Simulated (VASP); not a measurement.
Consider the following.

```
CELL_PARAMETERS angstrom
      1.81752    -3.14803     0.00000
      1.81752     3.14803     0.00000
      0.00000     0.00000     7.59150
ATOMIC_POSITIONS crystal
  Zr 0.00000 0.00000 0.00000
  S  0.33333 0.66667 0.18705
  S  0.66667 0.33333 0.81295
```

The numbers are results of revPBE GGA, VASP's PBE PAW potentials (set 64) (plane waves; VASP 6.6.1), not measurements. Run with 520 eV cut-off, 7×7×3 Γ-centred mesh, Gaussian smearing of 0.050 eV, potentials Zr_sv S.

Without a dispersion term in the relaxation, distances and binding between the weakly bound layers, chains or molecules are unreliable, and so is what depends on them.

The ions and cell shape at fixed volume are relaxed. Predict the relaxed structure.

```
CELL_PARAMETERS angstrom
      1.85219    -3.20809     0.00000
      1.85219     3.20809     0.00000
      0.00000     0.00000     7.30991
ATOMIC_POSITIONS crystal
  Zr 0.00000 0.00000 0.00000
  S  0.33333 0.66667 0.19830
  S  0.66667 0.33333 0.80170
```
Space group P-3m1 (164), at a tolerance of 0.03 Å.

How much energy does the relaxation gain?

The energy (σ→0) changes by -23.8 meV/atom, in 6 ionic steps.

The compound is ZrS2 in the 1T layered structure. This cell is one point of a volume scan, at 0.94 of the reference volume. Symmetry was kept, so distortions that lower it aren't found.
